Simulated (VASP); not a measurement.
Computed with vdW-DF2, VASP's PBE PAW potentials (set 64) (plane waves; VASP).

The input files of a VASP run:

**INCAR**
```
SYSTEM = NbN
PREC = Accurate
ENCUT = 520
EDIFF = 1E-7
NELM = 100
ALGO = Normal
LREAL = .FALSE.
LASPH = .TRUE.
ISMEAR = -5
GGA = ML
ZAB_VDW = -1.8867
LUSE_VDW = .TRUE.
AGGAC = 0.0
LMAXMIX = 4
LWAVE = .FALSE.
LCHARG = .TRUE.
LORBIT = 11
NEDOS = 601
ISIF = 2
```

POSCAR:
```
NbN
1
    0.0000000000     2.2592986343     2.2592986343
    2.2592986343     0.0000000000     2.2592986343
    2.2592986343     2.2592986343     0.0000000000
Nb N
1 1
Direct
  0.0000000000   0.0000000000   0.0000000000
  0.5000000000   0.5000000000   0.5000000000
```

### KPOINTS
```
Automatic mesh
0
Gamma
16 16 16
0 0 0
```

POTCAR, in this order: Nb_sv N (PBE.64 set). Program: vasp_std.

Output of the run:

### OSZICAR
```
       N       E                     dE             d eps       ncg     rms          rms(c)
DAV:   1     0.171711183463E+03    0.17171E+03   -0.10458E+04  3786   0.144E+03
DAV:   2    -0.884562590425E+01   -0.18056E+03   -0.17493E+03  4488   0.493E+02
DAV:   3    -0.187075463728E+02   -0.98619E+01   -0.96437E+01  5242   0.997E+01
DAV:   4    -0.193407531493E+02   -0.63321E+00   -0.62778E+00  5751   0.249E+01
DAV:   5    -0.193617279532E+02   -0.20975E-01   -0.20882E-01  5455   0.368E+00    0.135E+01
DAV:   6    -0.151439153208E+02    0.42178E+01   -0.23229E+01  5769   0.425E+01    0.528E+00
DAV:   7    -0.148524326969E+02    0.29148E+00   -0.18800E+00  5782   0.144E+01    0.261E+00
DAV:   8    -0.148511007321E+02    0.13320E-02   -0.21916E-01  5797   0.522E+00    0.709E-01
DAV:   9    -0.148481911971E+02    0.29095E-02   -0.21925E-02  5834   0.184E+00    0.419E-01
DAV:  10    -0.148491699234E+02   -0.97873E-03   -0.32383E-03  4670   0.674E-01    0.168E-01
DAV:  11    -0.148490605152E+02    0.10941E-03   -0.85122E-04  5348   0.313E-01    0.328E-02
DAV:  12    -0.148490820502E+02   -0.21535E-04   -0.69573E-05  4750   0.811E-02    0.133E-02
DAV:  13    -0.148490818191E+02    0.23112E-06   -0.89595E-06  5583   0.278E-02    0.387E-03
DAV:  14    -0.148490819956E+02   -0.17652E-06   -0.98133E-07  4583   0.938E-03    0.314E-03
DAV:  15    -0.148490815589E+02    0.43676E-06   -0.27108E-07  4299   0.524E-03    0.343E-04
DAV:  16    -0.148490815332E+02    0.25721E-07   -0.12872E-08  2290   0.142E-03
   1 F= -.14849082E+02 E0= -.14849082E+02  d E =0.000000E+00
```

### OUTCAR
```
------------------------ aborting loop because EDIFF is reached ----------------------------------------
  FORCE on cell =-STRESS in cart. coord.  units (eV):
  Direction    XX          YY          ZZ          XY          YZ          ZX
  --------------------------------------------------------------------------------------
  Total       -0.0015857     -0.0015857     -0.0015857      0.0000000     -0.0000000     -0.0000000
  in kB       -0.1101519     -0.1101519     -0.1101519      0.0000000     -0.0000000     -0.0000000
  external PRESSURE =      -0.1101519 kB  Pullay stress =       0.0000000 kB
  volume of cell :       23.06
      direct lattice vectors                 reciprocal lattice vectors
     0.000000000  2.259298634  2.259298634    -0.221307618  0.221307618  0.221307618
     2.259298634  0.000000000  2.259298634     0.221307618 -0.221307618  0.221307618
     2.259298634  2.259298634  0.000000000     0.221307618  0.221307618 -0.221307618
  FREE ENERGIE OF THE ION-ELECTRON SYSTEM (eV)
  ---------------------------------------------------
  free  energy   TOTEN  =       -14.8490815332 eV

  energy  without entropy=      -14.8490815332  energy(sigma->0) =      -14.84908153

 total charge

# of ion       s       p       d       tot
------------------------------------------
    1        2.135   6.027   2.413  10.575
    2        1.246   2.515   0.000   3.761
--------------------------------------------------
tot          3.381   8.542   2.413  14.337
```
(Selected blocks of OUTCAR.)

File OUTCAR:
```
 val. band max:       12.9522607100   @ k =   0.3125   0.0000   0.0000

 cond. band min:      12.7403056272   @ k =  -0.2500   0.5000   0.2500


 Fermi energy:        12.8259774136

 k-point     1 :       0.0000    0.0000    0.0000
  band No.  band energies     occupation
      1     -43.8753      2.00000
      2     -19.5282      2.00000
      3     -19.5282      2.00000
      4     -19.5282      2.00000
      5      -4.1011      2.00000
      6       9.7575      2.00000
      7       9.7575      2.00000
      8       9.7575      2.00000
      9      11.0833      2.00000
     10      11.0833      2.00000
     11      11.0833      2.00000
     12      12.8098      0.02518
     13      12.8098      0.00304

 k-point     2 :       0.0625    0.0000    0.0000
  band No.  band energies     occupation
      1     -43.8720      2.00000
      2     -19.5582      2.00000
      3     -19.5309      2.00000
      4     -19.5309      2.00000
      5      -4.0320      2.00000
      6       9.3385      2.00000
      7       9.4478      2.00000
      8       9.4478      2.00000
      9      11.2115      2.00000
     10      11.2115      2.00000
     11      11.3043      2.00000
     12      13.1543     -0.00432
     13      13.1543     -0.00000

 k-point     3 :       0.1250    0.0000    0.0000
  band No.  band energies     occupation
      1     -43.8625      2.00000
      2     -19.6426      2.00000
      3     -19.5386      2.00000
      4     -19.5386      2.00000
      5      -3.8331      2.00000
      6       8.4927      2.00000
      7       8.8218      2.00000
      8       8.8218      2.00000
      9      11.4979      2.00000
     10      11.4979      2.00000
     11      11.6550      2.00000
     12      13.9713      0.00000
     13      13.9713      0.00000

 k-point     4 :       0.1875    0.0000    0.0000
  band No.  band energies     occupation
      1     -43.8482      2.00000
      2     -19.7665      2.00000
      3     -19.5499      2.00000
...
```

For a metal the tetrahedron method with Blöchl corrections gives inexact stress and forces.

The compound is NbN in the rock salt structure, the cubic δ form, which competes with hexagonal ones. It was relaxed first, which changed the volume by +9 %.
